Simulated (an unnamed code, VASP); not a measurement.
**Cross-check of W2SNO (W2NOS MXene bilayer, AA) between VASP and the unnamed code**

Wanted: the spread between two codes on one cell, functional and k mesh. The structure shown is the start of the unnamed-code relaxation below; VASP solves that cell, so the two are compared at the walk's first step.

Main program and level: unnamed code; plane waves, with VASP 6.6.1 beside it; PBE with D3(BJ).

## Step 1: Starting point

The cell holds 10 atoms: 2 S, 4 W, 2 N and 2 O. Cell: a = 3.054 Å, b = 3.054 Å, c = 58.384 Å, α = 90.0°, β = 90.0°, γ = 120.0°. Vacuum lies along c.

## Step 2: unnamed code: relaxation, PBE with D3(BJ)

The unnamed code runs on its default PAW (the set named soft_2) files.

The two programs are compared at the cell with which this relaxation starts, whose forces are those of its first step.

File input.yaml:

```yaml
crystal:
  lattice:
    - [3.053908, 0.0, 0.0]
    - [-1.526954, 2.6447619088, 0.0]
    - [0.0, 0.0, 58.3842227452]
  atoms:
    - { symbol: S, position: [0.3333333333, 0.6666666667, 0.3828088985] }
    - { symbol: W, position: [0.6666666667, 0.3333333333, 0.4133584893], spin: 1.0 }
    - { symbol: "N", position: [0.0, 0.0, 0.4339974681] }
    - { symbol: W, position: [0.3333333333, 0.6666666667, 0.4546364469], spin: 1.0 }
    - { symbol: O, position: [0.6666666667, 0.3333333333, 0.4747363255] }
    - { symbol: S, position: [0.3333333333, 0.6666666667, 0.5252636745] }
    - { symbol: W, position: [0.6666666667, 0.3333333333, 0.5558132653], spin: 1.0 }
    - { symbol: "N", position: [0.0, 0.0, 0.5764522441] }
    - { symbol: W, position: [0.3333333333, 0.6666666667, 0.5970912229], spin: 1.0 }
    - { symbol: O, position: [0.6666666667, 0.3333333333, 0.6171911015] }
  periodic: [true, true, false]
magnetization:
  spin_polarized: true
kpoints:
  mp_grid: { grid: [12, 12, 1] }
hamiltonian:
  xc: pbe
  dispersion: d3bj
scf:
  occupations: { method: fermi_dirac, width: 0.05 }
  convergence: { dr2_threshold: 1.0e-09 }
relax:
  f_tol: 0.004
  max_steps: 90
  cell: {}
output:
  write_potential: true
  write_density: true
  volumetric_format: npy
```

Launch:

```console
> dft run input.yaml --threads 4 --pin off --max-ram 12288MiB --backend cpu --events-out ev --progress --plain --runs-dir out
```

Numbers of over 12 decimals in the logs are rounded to 6 here.

What it wrote:

```text
Warning: relax.cell: scf.convergence.dr2_threshold = 1e-9 eV is looser than the 1.78271420961e-10 eV advised for a relaxation that steers and ends on the stress (1e-10 eV for each atom of the cell: 10, times the square of relax.cell.stress_2d_tol = 0.05 N/m over 23.7 Å (the atoms' height at the walk's start and 5 Å past either face), 2.111e-2 GPa, over a crystal's default 0.05). What an SCF threshold leaves in a stress goes as its square root, and in the free energy as the threshold itself, and one threshold admits the most on a small cell: [figures from the program's tests cut] Set scf.convergence.dr2_threshold to 1.78271420961e-10 eV or tighter. [rest of the remark cut]
Engine: dft, aarch64-unknown-linux-gnu
Pseudopotentials: kind: paw
Pseudopotential: S, paw, valence charge 6, recommended cutoff 420 eV (normal), S.paw
Pseudopotential: W, paw, valence charge 14, recommended cutoff 420 eV (normal), W.paw
Pseudopotential: N, paw, valence charge 5, recommended cutoff 420 eV (normal), N.paw
Pseudopotential: O, paw, valence charge 6, recommended cutoff 420 eV (normal), O.paw
Functional definition: PBE
  parameter kappa = 0.804
  parameter beta = 0.066725
  exchange = pbe_x(kappa = kappa, mu = beta*pi^2/3)
  correlation = pbe_c(beta = beta)
Crystal: 10 atoms, lattice volume = 471.561 Å³
Basis set: ecut = 420 eV, 9171 PW (Γ), exchange–correlation on 48×48×800 points (8 copies of the dense FFT grid, shifted against one another)
Bands: 57, of which v1, the nominal top of the filled ones, is band 45 counted from 1 (44 counted from 0)
Symmetry: 6 space group operations
Space group: P3m1 (ITA 156), of the structure as read, at distance tolerance 7.8e-5 Å
Magnetic group: BNS 156.49 (UNI 1279), of the structure as read, at distance tolerance 7.8e-5 Å
k-points: 19 of 144 (time reversal used)
Non-local potential: S, projectors of the file, l = 0: 2, l = 1: 2, l = 2: 2
Non-local potential: W, projectors of the file, l = 0: 3, l = 1: 2, l = 2: 2, l = 3: 1
Non-local potential: N, projectors of the file, l = 0: 2, l = 1: 2, l = 2: 1
Non-local potential: O, projectors of the file, l = 0: 2, l = 1: 2, l = 2: 1
PAW form: soft (Blöchl's): semilocal exchange-correlation on the pseudo side does not see the compensation charge
PAW one-centre angular grid: S, 110 points (default); XC on 64 Gauss nodes
PAW one-centre angular grid: W, 590 points (default); XC on 64 Gauss nodes
PAW one-centre angular grid: N, 110 points (default); XC on 64 Gauss nodes
PAW one-centre angular grid: O, 110 points (default); XC on 64 Gauss nodes
Initial density: superposition of atomic densities (neutral atoms: chi_scale 0, normalization atom)
Starting moments: Σ|m| = 4 μB on 4 of 10 sites
Initial wavefunctions: pseudopotential atomic-orbital guess
Functional: x = pbe(κ = 0.804, μ = 0.219515), c = pbe(β = 0.066725)
SCF iter   1: F=—  HF=-45254.330921 eV  |F-HF|=—  |Δ(HF+E_count)|=         —  Δρ=3.61e-2 (↑3.61e-2 ↓3.14e-2)  dr2=2.60e1  dr2_m=1.88e-1  M=2.039 μB ∫|m|=2.302 μB  β_m=0.30  ethr=3.10e-3  ⟨swp⟩=14.6  Hψ=15619  notcnv=0  defer=2
Mixer restart at iter 1: flushing history
preconditioner: auto → LDOS  [metal: Δε(μ)=0.008 eV  Ē_g=10.332 eV  σ=0.050 eV  W_gap=0.04  n_scr=38 (ndim 8)  ℏωp=13.0 eV  f_vac=0.709  D(μ)=5.75/eV (n_scr^D=26)]
spin=Collinear: LDOS preconditioning applied to the charge; magnetization (m = ρ↑ − ρ↓) channel mixes plain (no charge-response kernel on spin).
SCF iter   2: F=—  HF=-45250.976481 eV  |F-HF|=—  |Δ(HF+E_count)|=    3.35e0  Δρ=2.36e-2 (↑2.36e-2 ↓2.00e-2)  dr2=1.16e1  dr2_m=1.11e-1  M=1.846 μB ∫|m|=2.106 μB  β_m=0.54  ethr=3.10e-3  ⟨swp⟩=3.2  Hψ=4515  notcnv=0  defer=96
SCF iter   3: F=—  HF=-45248.706172 eV  |F-HF|=—  |Δ(HF+E_count)|=    2.27e0  Δρ=4.92e-3 (↑4.92e-3 ↓4.19e-3)  dr2=3.75e-1  dr2_m=2.01e-2  M=1.316 μB ∫|m|=1.511 μB  β_m=0.61  ethr=3.10e-3  ⟨swp⟩=5.4  Hψ=6234  notcnv=0  defer=98
SCF iter   4: F=—  HF=-45248.739579 eV  |F-HF|=—  |Δ(HF+E_count)|=   3.34e-2  Δρ=1.78e-3 (↑1.78e-3 ↓1.57e-3)  dr2=1.68e-2  dr2_m=8.29e-3  M=1.077 μB ∫|m|=1.211 μB  β_m=0.69  ethr=4.16e-4  ⟨swp⟩=3.9  Hψ=5226  notcnv=0  defer=82
SCF iter   5: F=—  HF=-45248.797810 eV  |F-HF|=—  |Δ(HF+E_count)|=         —  Δρ=2.38e-3 (↑2.38e-3 ↓2.32e-3)  dr2=4.76e-3  dr2_m=2.35e-2  M=0.559 μB ∫|m|=0.634 μB  β_m=0.69  ethr=1.87e-5  ⟨swp⟩=3.4  Hψ=5210  notcnv=0  defer=82
[...]
basis re-selected at this cell: Δ(F+E_penalty+E_count) = +4.553e-4 eV, ΔP = -0.008 N/m vs the last step (what re-selecting the basis moved, of the pressure what is left beyond the Pulay correction that the steps carried, after the strain that the cell walked since its last selection, with what the two solves' SCF thresholds leave and, on support functions, any second-order correction that the steps lacked; it is no m [...]
WARN: The output density's exchange-correlation potential varies sharply where the density is thin. Do not read a vacuum level from v_tot or v_xc, or from such a field of the output density. On a cell that repeats whose density bears no net charge and no dipole along the vacuum's axis use v_es (v_loc + v_h of the components); under efield.dipole_correction with no amplitude use v_es + v_field, which holds any externa [...]
SCF converged after 5 iterations
Magnetization: 0.0000 μB (45.0000 up, 45.0000 down)
Absolute magnetization: 0.0000 μB (∫|ρ↑−ρ↓|, with the PAW one-centre terms)
Spin contamination: 0.0000 ħ² per cell (⟨S²⟩ above its minimum at these occupations)
Per-site moments (μB) at R_I (Å): [(-5.444674276826057e-8, 0.980304), (1.1881541707252468e-7, 0.942273), (-7.817738222564895e-9, 0.888660), (5.891995863398945e-8, 0.855959), (-2.8438268844176394e-8, 0.855959), (-3.637564701436058e-8, 0.979909), (1.5065034045025935e-7, 0.941916), (1.9434543732697067e-8, 0.888303), (4.387269755081552e-8, 0.853280), (-7.691910022285235e-8, 0.853280)]
Free energy (F): -45249.928907 eV
Harris-Foulkes:  -45249.928907 eV  (|F-HF|=1.69e-9)
Internal energy: -45249.894963 eV  (E = F + TS)
E sigma→0 (E₀):  -45249.911935 eV
Entropy (-TS):   -0.033944 eV (-3.394 meV/atom)
Fermi energy:    -5.533165 eV
--- Per-component energies (eV) ---
  E_band       = -2456.053773
  E_kinetic    = 2637.960760
  E_local      = -918841.464442  (includes V_loc(G=0)·N_el)
  E_nonlocal   = 246.516479
  E_hartree    = 457797.351367
  E_xc         = -1532.091363
  E_vxc        = -1474.590581  (∫ρ·V_xc dr)
  E_paw        = -36020.741998  (= ΣΔE_a)
  E_vpaw       = -619.184642  (= ΣTr[D̂ρ^β])
  E_aug_tail   = 0.004874  (compensation charges beyond the density's cutoff)
  E_ewald      = 450466.050407
  E_disp       = -3.481047  (pairwise vdW)
  E_smearing   = -0.033944  (= −TS)
  E_closure    = -0.000000  (closes the sum)
  Σ components = -45249.928907   (vs F -45249.928907, Δ=0.00e0)
--- Forces (eV/Å), atoms counted from 1 ---
  atom   1  S      0.00000000    -0.00000000    -0.00022815
  atom   2  W      0.00000000     0.00000000     0.00096197
  atom   3  N     -0.00000000     0.00000000    -0.00066053
  atom   4  W      0.00000000    -0.00000000    -0.00022344
  atom   5  O      0.00000000    -0.00000000    -0.00117244
  atom   6  S     -0.00000000    -0.00000000    -0.00003258
  atom   7  W     -0.00000000     0.00000000     0.00137541
  atom   8  N      0.00000000    -0.00000000    -0.00005823
  atom   9  W      0.00000000    -0.00000000     0.00133804
  atom  10  O      0.00000000    -0.00000000    -0.00129662
  max |Σ_I F_I| component: 3.43e-6 eV/Å
--- 2D stress c σ (N/m, compression-positive) ---
        0.024675      -0.000000       0.000000
       -0.000000       0.024675       0.000000
        0.000000       0.000000       0.000000
  P = ½ c Tr σ = 0.0247 N/m
--- Band table (eV; the first three rows and the last of 38) ---
  k-point 0 ↑: bands = [... 41 lower, -7.1975, -6.0935, -6.0935, -6.0712, -6.0712, -5.3696, -5.3696, -5.3433, ... 8 higher]
  k-point 1 ↑: bands = [... 41 lower, -7.2397, -6.1112, -6.0691, -5.8391, -5.7957, -5.5309, -5.4906, -5.2892, ... 8 higher]
  k-point 2 ↑: bands = [... 41 lower, -7.3709, -6.4041, -6.2467, -5.8141, -5.7456, -5.6562, -5.6161, -4.7982, ... 8 higher]
  k-point 18 ↓: bands = [... 41 lower, -5.8916, -5.5256, -5.4693, -4.7457, -4.7082, -4.6411, -4.5882, -4.4694, ... 8 higher]
  the weakly bound empty levels are not read free of the cell's end (no_gap_told)
--- Relaxed structure (9 steps of the walk, 8 accepted, 2 SCFs on fresh bases) ---
  F+E_penalty+E_count = -45249.92890684 eV   max|allowed force component| = 1.375e-3 eV/Å   (the final SCF, on the basis selected at the relaxed cell)
  cell:  # Å, volume = 431.2982 Å³
    - [2.920625, 0, 0]
    - [-1.460312, 2.529335, 0]
    - [0, 0, 58.3842227452]
  atoms:
    - { symbol: S, position: [0.333333, 0.666667, 0.378053] }
    - { symbol: W, position: [0.666667, 0.333333, 0.406736] }
    - { symbol: N, position: [-2.1255210746163752e-18, 0, 0.433130] }
    - { symbol: W, position: [0.333333, 0.666667, 0.456096] }
    - { symbol: O, position: [0.666667, 0.333333, 0.476809] }
    - { symbol: S, position: [0.333333, 0.666667, 0.524073] }
    - { symbol: W, position: [0.666667, 0.333333, 0.552733] }
    - { symbol: N, position: [6.500946201681371e-18, 0, 0.579105] }
    - { symbol: W, position: [0.333333, 0.666667, 0.602046] }
    - { symbol: O, position: [0.666667, 0.333333, 0.622568] }
```

Run time: 7.7 min. Hardware: 4 threads of Arm Neoverse V1, shared host; peak memory 1.4 GiB.

The column dr2 measures how far the density is from self-consistency, as an energy; F and HF (Harris–Foulkes) agree once it is small.

(Part 1 of 2 ends here.)

[Lines on the potential files, build, host, timing and source positions are cut from VASP's logs without a mark.]

[Logs are printed without paths, hosts, clocks, repeated set-up lines and the standing remarks that a program may print on its own settings, such as how far it seeks lower states.]

[Hosts, paths, dates, database ids (printed as entryN), source tags and the programs' standing remarks are cut or masked in the printed files.]

[VASP runs that did not converge can be left out without a line of their own.]
